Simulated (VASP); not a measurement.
BeTe (zinc blende): the formation energy from VASP (plane waves, PAW) at several levels of theory. The references are the elements' solids at the same level; no temperature or zero-point terms are added.    Spin-orbit coupling is left out.

```json
[
 {"level": "LDA", "formation energy (eV/atom)": "-0.355"},
 {"level": "PBE", "formation energy (eV/atom)": "-0.359"},
 {"level": "PBEsol", "formation energy (eV/atom)": "-0.346"},
 {"level": "r2SCAN", "formation energy (eV/atom)": "-0.466"}
]
```

The cell of the LDA run:

```
BeTe
1.0
    0.00000     2.78127     2.78127
    2.78127     0.00000     2.78127
    2.78127     2.78127     0.00000
Be Te
1 1
Direct
  0.00000   0.00000   0.00000
  0.25000   0.25000   0.25000
```

Only levels that ran to the end are used. Left out are those held back, those with too coarse a band path, GW runs whose mesh misses a band edge, hybrids' fits of cells that aren't cubic and levels without matching references; a question may draw on a part of the rest.
